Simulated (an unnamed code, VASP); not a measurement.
# Cross-check of SiSe2 between VASP and the unnamed code, part 2 of 2

Wanted: the spread between two codes on one cell, functional and k mesh. The cell is taken from a series of runs on this material, whose earlier steps may have relaxed, scaled, displaced or heated it; both programs get it as it stands.

VASP 6.6.1 and the unnamed code.

So far: Set-up; VASP: zone-centre phonons, PBE.

## Step 3: unnamed code: zone-centre phonons, PBE

Level of this step: the unnamed code beside VASP: Kohn-Sham DFT, plane waves, PBE (unnamed code).

The unnamed code runs on its PAW soft_1 files.

The same cell, functional, mesh and smearing now go to the unnamed code, which takes its cutoff from its data sets.

Input file input.yaml:

```yaml
crystal:
  lattice:
    - [3.3671954286, 0.0, 0.0]
    - [-1.6835977143, 2.9755885516, 0.0]
    - [0.0, 0.0, 30.46]
  atoms:
    - { symbol: Si, position: [0.3338774088, 0.6677548175, 0.3282994091] }
    - { symbol: Se, position: [0.666394629, 0.3327892579, 0.3807726823] }
    - { symbol: Se, position: [0.666394629, 0.3327892579, 0.2758261359] }
  periodic: [true, true, false]
kpoints:
  mp_grid: { grid: [15, 15, 1] }
hamiltonian:
  xc: pbe
  pseudopotentials: { kind: paw, paw: { folder: soft_1 } }
scf:
  occupations: { method: methfessel_paxton, width: 0.2 }
output:
  eigenvalues: true
phonons:
  method: dfpt
```

The run is started by

```sh
$ dft run input.yaml --threads 4 --pin off --max-ram 16384MiB --backend cpu --events-out ev --progress --plain --runs-dir out
```

Numbers of over 12 decimals in the logs are rounded to 6 here.

Output:

```text
Warning: crystal.symmetry: narrowed to the stabiliser of the run's FFT grids — unitary ops 4 → 2. A phonons.method: dfpt run fills in the rows of the dynamical matrix that it does not solve by its symmetry operations, which is exact only for operations that map its FFT grids onto themselves: filled in by any other, the frequencies could depend on the order in which like atoms are typed, or, by more than the grids' own error, on where the crystal sits among the grids' points. Excluded: 2 operations. The run can therefore solve more perturbations, solve them on more k-points, or both, and cost more. [rest of the remark cut]
Engine: dft, aarch64-unknown-linux-gnu
Pseudopotentials: kind: paw
Pseudopotential: Si, paw, valence charge 4, recommended cutoff 420 eV (normal), soft_1/Si.paw
Pseudopotential: Se, paw, valence charge 16, recommended cutoff 420 eV (normal), soft_1/Se.paw
Functional definition: PBE
  parameter kappa = 0.804
  parameter beta = 0.066725
  exchange = pbe_x(kappa = kappa, mu = beta*pi^2/3)
  correlation = pbe_c(beta = beta)
Crystal: 3 atoms, lattice volume = 305.191 Å³
Basis set: ecut = 420 eV, 5973 PW (Γ), exchange–correlation on 48×48×432 points (8 copies of the dense FFT grid, shifted against one another)
Bands: 22, of which v1, the nominal top of the filled ones, is band 18 counted from 1 (17 counted from 0)
Symmetry: 4 space group operations
k-points: 64 of 225 (irreducible under 2 space group operations, time reversal used)
Non-local potential: Si, projectors of the file, l = 0: 2, l = 1: 2, l = 2: 1
Non-local potential: Se, projectors of the file, l = 0: 2, l = 1: 2, l = 2: 3, l = 3: 1
PAW form: soft (Blöchl's): semilocal exchange-correlation on the pseudo side does not see the compensation charge
PAW one-centre angular grid: Si, 110 points (default); XC on 64 Gauss nodes
PAW one-centre angular grid: Se, 590 points (default); XC on 64 Gauss nodes
Initial density: superposition of atomic densities (neutral atoms: chi_scale 0, normalization atom)
Initial wavefunctions: pseudopotential atomic-orbital guess
Functional: x = pbe(κ = 0.804, μ = 0.219515), c = pbe(β = 0.066725)
iter 1 solved again at ethr=1.77e-3 eV; its pass at ethr=3.10e-3 eV (dr2=6.39e-1 eV) is discarded
SCF iter   1: F=—  HF=-11573.916169 eV  |F-HF|=—  |Δ(HF+E_count)|=         —  Δρ=1.41e-2  dr2=6.43e-1  ethr=1.77e-3  ⟨swp⟩=1.4  Hψ=11907  notcnv=0
preconditioner: auto → LDOS  [metal: Δε(μ)=0.015 eV  Ē_g=9.540 eV  σ=0.200 eV  W_gap=0.06  n_scr=18 (ndim 8)  ℏωp=8.5 eV  f_vac=0.762  D(μ)=1.27/eV (n_scr^D=8)  β→1.0]
SCF iter   2: F=—  HF=-11573.787821 eV  |F-HF|=—  |Δ(HF+E_count)|=   1.28e-1  S|Δr|=    0.00e0  Δρ=4.54e-3  dr2=1.25e-1  ethr=1.77e-3  ⟨swp⟩=3.4  Hψ=3113  notcnv=0
SCF iter   3: F=—  HF=-11573.762030 eV  |F-HF|=—  |Δ(HF+E_count)|=   2.58e-2  S|Δr|=    0.00e0  Δρ=1.67e-3  dr2=2.02e-2  ethr=3.47e-4  ⟨swp⟩=3.8  Hψ=3392  notcnv=0
SCF iter   4: F=—  HF=-11573.756569 eV  |F-HF|=—  |Δ(HF+E_count)|=   5.46e-3  S|Δr|=    0.00e0  Δρ=4.05e-4  dr2=1.01e-3  ethr=5.62e-5  ⟨swp⟩=3.0  Hψ=2314  notcnv=0
SCF iter   5: F=—  HF=-11573.756316 eV  |F-HF|=—  |Δ(HF+E_count)|=   2.52e-4  S|Δr|=    0.00e0  Δρ=7.99e-5  dr2=5.11e-5  ethr=2.81e-6  ⟨swp⟩=3.7  Hψ=3214  notcnv=0
SCF iter   6: F=—  HF=-11573.756313 eV  |F-HF|=—  |Δ(HF+E_count)|=   3.18e-6  S|Δr|=    0.00e0  Δρ=2.10e-5  dr2=1.94e-6  ethr=1.42e-7  ⟨swp⟩=3.9  Hψ=3248  notcnv=0
SCF iter   7: F=—  HF=-11573.756317 eV  |F-HF|=—  |Δ(HF+E_count)|=   4.07e-6  S|Δr|=    0.00e0  Δρ=3.62e-6  dr2=4.81e-8  ethr=5.38e-9  ⟨swp⟩=3.0  Hψ=3117  notcnv=0
SCF iter   8: F=—  HF=-11573.756317 eV  |F-HF|=—  |Δ(HF+E_count)|=   1.54e-7  S|Δr|=    0.00e0  Δρ=7.67e-7  dr2=1.77e-9  ethr=1.34e-10  ⟨swp⟩=3.2  Hψ=3073  notcnv=0
SCF iter   9: F=—  HF=-11573.756317 eV  |F-HF|=—  |Δ(HF+E_count)|=   2.03e-8  S|Δr|=    0.00e0  Δρ=1.72e-7  dr2=1.37e-10  ethr=4.91e-12  ⟨swp⟩=4.0  Hψ=3562  notcnv=0
SCF iter  10: F=-11573.756317 eV  HF=-11573.756317 eV  |F-HF|=1.02e-10  |Δ(HF+E_count)|=   1.14e-9  S|Δr|=    0.00e0  Δρ=3.77e-8  dr2=5.28e-12  ethr=1.00e-12  ⟨swp⟩=13.5  Hψ=11640  notcnv=0
SCF 1 converged in 10 iterations: F = -11573.756317 eV  dr2 = 5.28e-12
  greatest PAW one-centre occupation: 1.000 electrons in one spin orbital (limit 2), on the Se atom at site 2 (counted from 0), in its partial waves of l = 2
DFPT response loops at Γ: preconditioner auto → none (partly filled bands, converged f_vac=0.765); β = 0.50; Broyden in place of MSR1
SCF converged after 10 iterations
Stability not checked: this state was not tested for a lower state beside it, because cold or Methfessel-Paxton smearing, or corrected tetrahedra, fill the levels in a way that the test cannot read (fill_not_monotonic; see scf.lower_state_search)
Free energy (F): -11573.756317 eV
Harris-Foulkes:  -11573.756317 eV  (|F-HF|=1.02e-10)
Internal energy: -11573.753084 eV  (E = F + TS)
E sigma→0 (E₀):  -11573.755509 eV
Entropy (-TS):   -0.003233 eV (-1.078 meV/atom)
Fermi energy:    -5.146169 eV
--- Per-component energies (eV) ---
  E_band       = -1237.238649
  E_kinetic    = 263.309334
  E_local      = -73237.297433  (includes V_loc(G=0)·N_el)
  E_nonlocal   = -687.457644
  E_hartree    = 36515.411322
  E_xc         = -226.760277
  E_vxc        = -228.717819  (∫ρ·V_xc dr)
  E_paw        = -4771.330970  (= ΣΔE_a)
  E_vpaw       = -377.897117  (= ΣTr[D̂ρ^β])
  E_aug_tail   = -0.000727  (compensation charges beyond the density's cutoff)
  E_ewald      = 30570.373311
  E_smearing   = -0.003233  (= −TS)
  E_closure    = -0.000000  (closes the sum)
  Σ components = -11573.756317   (vs F -11573.756317, Δ=0.00e0)
--- Band table (eV; the first three rows and the last of 64) ---
  k-point 0: bands = [... 14 lower, -6.1242, -5.9486, -4.7441, -4.5947, -3.8649, -1.6547 (-1.6547°), -1.4445, -0.9635]
  k-point 1: bands = [... 14 lower, -6.7646, -6.0761, -5.1830, -4.6722, -3.4428, -1.7978 (-1.7978°), -1.2843, -0.7220]
  k-point 2: bands = [... 14 lower, -7.7396, -6.3929, -6.1165, -4.8786, -3.1093, -1.9725, -0.9029, -0.3310]
  k-point 63: bands = [... 14 lower, -9.9217, -9.5880, -7.4713, -6.1185, -4.2991, -2.3232, -0.5156, -0.0131]
  ° read free of the cell's end (the report's vacuum.weakly_bound_levels)
--- Phonons (Γ-DFPT): 9 representative perturbations + reference, on 64 of 225 k-points (Σ response iterations 34) ---
  ASR residual: 2.761e-5 → 0.000e0 eV/Å²; symmetrization residual: 2.442e-6 eV/Å²
  The last average, over the group as it would stand without the narrowing to the FFT grids, took up to 2.663e-6 eV/Å² of the zone centre's force constants
  ASR residual per site (eV/Å²): 2.76e-5 1.79e-5 1.58e-5
  Γ frequencies (cm⁻¹): -100.66 -97.49 0.00 0.00 0.00 203.66 209.90 213.40 351.28
  non-analytic LO–TO correction: not included (Born effective charges unavailable; polar crystals: no LO–TO splitting at Γ)
```

Run time: 1.8 min. Hardware: 4 threads of Arm Neoverse V1, shared host; peak memory 1.7 GiB.

In the SCF lines HF is the Harris–Foulkes energy and dr2 the Hartree energy of the density residual, in eV; the loop may stop once dr2 is under the threshold and the program's other checks hold. Hψ counts applications of the Hamiltonian.

## Step 4: Side by side

Known differences besides the potentials themselves: the unnamed code cuts the interaction across the vacuum, VASP repeats the sheet without a dipole correction; the data sets hold 36 valence electrons in the unnamed code (on its PAW soft_1 files) and 16 in VASP; the cutoff is 420 eV in the unnamed code and 500 eV in VASP. Total energies have different zeros and are not compared.

The two programs side by side:

| quantity | unnamed code | VASP | difference |
| --- | --- | --- | --- |
| optical mode 1 (imaginary, printed as negative) (cm⁻¹) | -100.7 | -100.6 | 0.0 |
| optical mode 2 (imaginary, printed as negative) (cm⁻¹) | -97.5 | -97.5 | 0.0 |
| optical mode 3 (cm⁻¹) | 203.7 | 204.6 | -0.45 % |
| optical mode 4 (cm⁻¹) | 209.9 | 210.6 | -0.33 % |
| optical mode 5 (cm⁻¹) | 213.4 | 214.4 | -0.45 % |
| optical mode 6 (cm⁻¹) | 351.3 | 351.4 | -0.03 % |

Modes are paired by rising frequency, not by their patterns, so a pair may set unlike modes beside each other; they are those without the splitting of longitudinal modes. Where the cell holds vacuum, a pressure given here is an average over it and none of the material.

## Step 5: What came out

| Property | Result |
| --- | --- |
| r.m.s. difference of the optical zone-centre modes, each program's sorted by frequency (zone-centre phonons, PBE) | 0.62 cm⁻¹ |

In words: The r.m.s. difference of the optical zone-centre modes, each program's sorted by frequency is 0.62 cm⁻¹ (zone-centre phonons, PBE). The data sets hold unlike numbers of valence electrons (36 in the unnamed code and 16 in VASP), so part of the differences may come from the potentials. Such differences can come from data sets, numerical settings and the points named under the comparisons, not from the functional's error against experiment.

[Lines on the potential files, build, host, timing and source positions are cut from VASP's logs without a mark.]

[Logs are printed without paths, hosts, clocks, repeated set-up lines and the standing remarks that a program may print on its own settings, such as how far it seeks lower states.]

[Hosts, paths, dates, database ids (printed as entryN), source tags and the programs' standing remarks are cut or masked in the printed files.]

[VASP runs that did not converge can be left out without a line of their own.]
